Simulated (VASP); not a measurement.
Data:

```xyz
6
Lattice="2.9944 0.0000 0.0000 0.0000 2.9944 0.0000 0.0000 0.0000 23.8072" Properties=species:S:1:pos:R:3 pbc="T T T"
V      1.4972     0.0000     8.1606
V      0.0000     1.4972     9.6578
V      1.4972     0.0000    11.1550
V      0.0000     1.4972    12.6522
V      1.4972     0.0000    14.1494
V      0.0000     1.4972    15.6466
```

Calculation: PBE GGA, VASP's PBE PAW potentials (set 64) (plane waves; VASP). Settings: PREC = Normal, EDIFF = 1E-5, 400 eV cut-off, 9×9×1 Γ-centred mesh, first-order Methfessel-Paxton smearing of 0.10 eV, potentials V_sv.

**Question.** The ions are relaxed. Which structure does the run end with?

**Answer.** 
```xyz
6
Lattice="2.9944 0.0000 0.0000 0.0000 2.9944 0.0000 0.0000 0.0000 23.8072" Properties=species:S:1:pos:R:3 pbc="T T T"
V      1.4972     0.0000     8.3221
V      0.0000     1.4972     9.6362
V      1.4972     0.0000    11.1284
V      0.0000     1.4972    12.6788
V      1.4972     0.0000    14.1710
V      0.0000     1.4972    15.4851
```

**Question.** How much energy does the relaxation gain?

**Answer.** The energy (σ→0) changes by -30.4 meV/atom, in 9 ionic steps.

The cell is a thin slab with vacuum, built from V (bcc): (100) face. The run is not spin-polarised, so no magnetic state was tried.
